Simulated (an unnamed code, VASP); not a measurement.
# Si26PtC27 (Pt_Si): VASP beside the unnamed code, part 2 of 2

Wanted: the spread between two codes on one cell, functional and k mesh. Of the first pair: The structure shown is the start of the unnamed-code relaxation below; VASP solves that cell, so the two are compared at the walk's first step.

VASP 6.6.1 and the unnamed code.

So far: The starting structure; the unnamed code: relaxation, r2SCAN; VASP: single point, r2SCAN, start cell, pair 1.

### Step 4. Side by side

Known differences besides the potentials themselves: VASP starts from the moments at which the unnamed code ended; VASP keeps PBE cores, the unnamed code makes them for the functional; fixed occupations in the unnamed code, narrow Gaussian smearing in VASP; the cutoff is 500 eV in the unnamed code and 580 eV in VASP (PREC = Accurate, projectors in real space). Total energies have different zeros and are not compared.

Forces on 7 of the 54 atoms, those with the largest forces and the largest differences (eV/Å; atoms numbered as in POSCAR):

```
atom        unnamed x, y, z           VASP x, y, z
Si17  0.180, -1.854, -1.892  0.179, -1.849, -1.882
Si25   -1.714, 2.626, 1.805   -1.699, 2.609, 1.797
 C28  -2.048, 1.196, -1.251  -2.046, 1.186, -1.247
 C35  3.673, -2.510, -2.893  3.745, -2.593, -2.978
 C41  -2.206, 1.801, -2.570  -2.261, 1.865, -2.623
 C43  -1.375, -3.128, 1.755  -1.453, -3.187, 1.827
 C44    2.910, 1.639, 2.018    2.969, 1.715, 2.085
```

The forces differ by 19 meV/Å r.m.s., which is 1.7 % of the r.m.s. force of 1.128 eV/Å (both taken over all components). Moments aren't recorded for both runs of this pair, so they may hold unlike magnetic states. The cell carries a charge of +1 e against a uniform background, so its pressure also hangs on how the neutralising background is counted, and in a defect's cell a gap may be the spacing between its levels.

### Step 5. The unnamed code: relaxation, r2SCAN

This run makes the geometry at which the two programs are then compared.

The structure compared here is the end of the unnamed-code relaxation.

This is the run of step 2 again, met here at its other cell.

### Step 6. VASP: single point, r2SCAN, relaxed atoms in a fixed cell, pair 2

The same cell, functional and mesh now go to VASP, with its own data sets.

INCAR

```
SYSTEM = Si26PtC27
PREC = Accurate
ENCUT = 580
EDIFF = 1E-06
NELM = 200
ISMEAR = 0
SIGMA = 0.01
LREAL = Auto
ALGO = Normal
METAGGA = R2SCAN
LASPH = .TRUE.
NELECT = 221
NBANDS = 152
ISPIN = 2
MAGMOM = 0 0 0 0 -0 -0 0 -0 0 -0 0 0 0 -0 0 0 0 0 0 -0 0 0 0 -0 0 0 0 0 0 0 0 0 0 0 0.05 0 0 0.01 0 0 0.05 0.01 0.05 0.06 0 0 0 0 0 0 0 0 0.01 0.19
LMAXMIX = 4
LORBIT = 11
LWAVE = .FALSE.
LCHARG = .FALSE.
ISIF = 2
ISYM = 0
NUPDOWN = 1
GGA_COMPAT = .FALSE.
LMIXTAU = .TRUE.
KPAR = 4
```

POSCAR

```
Si26PtC27
1.0
    0.0000000000      6.5348887300      6.5348887300
    6.5348887300      0.0000000000      6.5348887300
    6.5348887300      6.5348887300      0.0000000000
Si C Pt
26 27 1
Direct
    0.0000799655      0.0000412250      0.9997183228
    0.0001169915      0.0001344242      0.3324506038
    0.9989444819      0.0046413626      0.6643768589
    0.0001526670      0.3328467527      0.9997309100
    0.0004916688      0.3331736902      0.3327189553
    0.0004952027      0.3331445864      0.6659425303
    0.9989383242      0.6648388855      0.0041638789
    0.0004149548      0.6662908505      0.3327983714
    0.9988843527      0.6648324118      0.6643588526
    0.3328180898      0.0001081338      0.9997025147
    0.3320711150      0.0045160693      0.3313244728
    0.3319698137      0.0045379322      0.6643218065
    0.3320849742      0.3316760747      0.0041904227
    0.3336383052      0.3331245985      0.3328063949
    0.3321231168      0.3315863839      0.6643924098
    0.3319573166      0.6646552140      0.0042687407
    0.3321044312      0.6647688740      0.3312478919
    0.6673501294      0.0000743859      0.9997094655
    0.6673390974      0.0000166142      0.3324672955
    0.6673463372      0.0000570110      0.6651802798
    0.6673922952      0.3327480320      0.9997156616
    0.6674589061      0.3327752410      0.3324500474
    0.6719046221      0.3316121453      0.6643687140
    0.6673524316      0.6655637542      0.9996741148
    0.6718154521      0.6647385786      0.3312970912
    0.6718448261      0.6645942185      0.6643089312
    0.0837543688      0.0831225577      0.0827280601
    0.0834842354      0.0835538579      0.4157811097
    0.0834388877      0.0835339563      0.7496267464
    0.0835115460      0.4162178762      0.0831112609
    0.0837815594      0.4164513877      0.4161298853
    0.0835631559      0.4162322261      0.7496138019
    0.0834349732      0.7499452982      0.0832037868
    0.0835046146      0.7499877366      0.4158313620
    0.0654064196      0.7562090921      0.7557095083
    0.4176146788      0.0825875155      0.0822282231
    0.4172553026      0.0834999591      0.4158081848
    0.4176204962      0.0824274422      0.7499349284
    0.4172849780      0.4160902821      0.0832247704
    0.4173380668      0.4161786667      0.4158359872
    0.4234979026      0.3981169234      0.7557392649
    0.4175903566      0.7503147179      0.0820925955
    0.4233607069      0.7560876442      0.3978152991
    0.4229497316      0.7556359573      0.7554239963
    0.7504329384      0.0830816607      0.0827782712
    0.7504098281      0.0830726812      0.4161025252
    0.7499013019      0.0825630946      0.7499482868
    0.7504234415      0.4164553849      0.0827237406
    0.7508534681      0.4161594166      0.4157861991
    0.7508779096      0.4160740545      0.7496026328
    0.7498711217      0.7503315220      0.0822095473
    0.7507889594      0.7499326744      0.4157847691
    0.7497232145      0.7502745850      0.7499189687
    0.3335270138      0.6662678876      0.6660649143
```

KPOINTS

```
Points of the shifted mesh
8
Reciprocal
 0.2500000000  0.2500000000  0.2500000000 1
 0.2500000000  0.2500000000  0.7500000000 1
 0.2500000000  0.7500000000  0.2500000000 1
 0.2500000000  0.7500000000  0.7500000000 1
 0.7500000000  0.2500000000  0.2500000000 1
 0.7500000000  0.2500000000  0.7500000000 1
 0.7500000000  0.7500000000  0.2500000000 1
 0.7500000000  0.7500000000  0.7500000000 1
```

PAW data sets: Si, C and Pt (PBE family, release 64).

Started as:

```sh
mpirun -np 8 vasp_std
```

Numbers of over 12 decimals in the logs are rounded to 6 here.

Output:

```text
[banner, memory and clock lines left out]
running    8 mpi-ranks, on    1 nodes
[...]
[... a notice as in an earlier step ...]

 [... a notice as in an earlier step ...]

 LDA part: xc-table for (None), standard interpolation
 POSCAR, INCAR and KPOINTS ok, starting setup
[...]
entering main loop
       N       E                     dE             d eps       ncg     rms          rms(c)
DAV:   1     0.587277543987E+03    0.58728E+03   -0.11137E+05  4864   0.148E+03
DAV:   2    -0.571107145159E+03   -0.11584E+04   -0.10904E+04  5912   0.255E+02
DAV:   3    -0.653426669320E+03   -0.82320E+02   -0.81249E+02  5944   0.628E+01
DAV:   4    -0.655258408069E+03   -0.18317E+01   -0.18245E+01  5944   0.101E+01
DAV:   5    -0.655302370128E+03   -0.43962E-01   -0.43915E-01  5928   0.151E+00BRMIX: very serious problems
 the old and the new charge density differ
 old charge density:   222.00000 new  221.00000
BRMIX: very serious problems
 the old and the new charge density differ
 old charge density:   222.00000 new  221.00000
BRMIX: very serious problems
 the old and the new charge density differ
 old charge density:   222.00000 new  221.00000
BRMIX: very serious problems
 the old and the new charge density differ
 old charge density:   222.00000 new  221.00000
    0.539E+01
DAV:   6    -0.591115692672E+03    0.64187E+02   -0.20571E+02  5624   0.331E+01    0.419E+01
DAV:   7    -0.564471224630E+03    0.26644E+02   -0.33888E+01  5368   0.224E+01    0.182E+01
DAV:   8    -0.568736960589E+03   -0.42657E+01   -0.69129E+00  5688   0.622E+00    0.897E+00
DAV:   9    -0.568429391824E+03    0.30757E+00   -0.92766E-01  5552   0.384E+00    0.363E+00
[...]
DAV:  17    -0.568666893298E+03   -0.23088E-05   -0.54550E-06  5536   0.832E-03    0.690E-03
DAV:  18    -0.568666896361E+03   -0.30626E-05   -0.27426E-06  3872   0.575E-03    0.220E-03
DAV:  19    -0.568666896921E+03   -0.55969E-06   -0.73619E-07  2832   0.280E-03
   1 F= -.56866690E+03 E0= -.56866690E+03  d E =-.151322E-11  mag=     1.0000
```

Hardware: 8 MPI ranks of Intel Xeon 6975P-C (Granite Rapids), shared host.

From OUTCAR (step 6):

```text
  FREE ENERGIE OF THE ION-ELECTRON SYSTEM (eV)
  ---------------------------------------------------
  free  energy   TOTEN  =      -568.6668969206 eV

  energy  without entropy=     -568.6668969206  energy(sigma->0) =     -568.66689692

 magnetization (x)
# of ion       s       p       d       tot
------------------------------------------
    1        0.000   0.000   0.000   0.000
    2        0.000   0.000   0.000   0.000
    3        0.001   0.001   0.000   0.003
    4        0.000   0.000   0.000   0.000
    5       -0.000  -0.000   0.000  -0.000
    6       -0.000  -0.000   0.000  -0.000
    7        0.001   0.001   0.000   0.003
    8       -0.000  -0.000   0.000  -0.000
    9        0.000   0.000   0.000   0.001
   10       -0.000  -0.000   0.000  -0.000
   11        0.001   0.001   0.000   0.003
   12        0.000   0.001   0.000   0.001
   13        0.001   0.001   0.000   0.003
[...]
--------------------------------------------------
tot          0.057   0.335   0.218   0.610
```

The run ends at a pressure of -1.09 GPa, with forces up to 0.081 eV/Å.

### Step 7. Differences

What differs besides the data sets and the points named for the pairs above, as far as they apply: site moments are counted in spheres of each program's own size. Total energies have different zeros and are not compared.

Compared:

```
                             quantity  unnamed  VASP  difference
total moment, fixed by the input (μB)    1.00  1.00        0.00
                  moment on Pt54 (μB)    0.19  0.33       -0.14
                   moment on C44 (μB)    0.06  0.05       +0.01
                   moment on C43 (μB)    0.05  0.05        0.00
                   moment on C35 (μB)    0.05  0.05       +0.01
                   moment on C41 (μB)    0.05  0.05       +0.01
```

The largest component of a force difference here is 35 meV/Å. The cell carries a charge of +1 e against a uniform background, so its pressure also hangs on how the neutralising background is counted, and in a defect's cell a gap may be the spacing between its levels.

### Step 8. Summary of results

```
r.m.s. force difference (single point, r2SCAN, start cell, pair 1)                         : 1.7 % of the r.m.s. force
difference in moment on Pt54 (single point, r2SCAN, relaxed atoms in a fixed cell, pair 2) : -0.14 μB
r.m.s. force difference (single point, r2SCAN, relaxed atoms in a fixed cell, pair 2)      : 9.4 meV/Å
```

The r.m.s. force difference is 9.4 meV/Å (single point, r2SCAN, relaxed atoms in a fixed cell, pair 2), within the 12 meV/Å picked in this series as the mark of a large difference. The data sets hold unlike numbers of valence electrons (229 in the unnamed code and 221 in VASP), so part of the differences may come from the potentials. How closely two codes agree says nothing of how well the functional describes the real material.

[Lines on the potential files, build, host, timing and source positions are cut from VASP's logs without a mark.]

[Logs are printed without paths, hosts, clocks, repeated set-up lines and the standing remarks that a program may print on its own settings, such as how far it seeks lower states.]

[Hosts, paths, dates, database ids (printed as entryN), source tags and the programs' standing remarks are cut or masked in the printed files.]

[VASP runs that did not converge can be left out without a line of their own.]
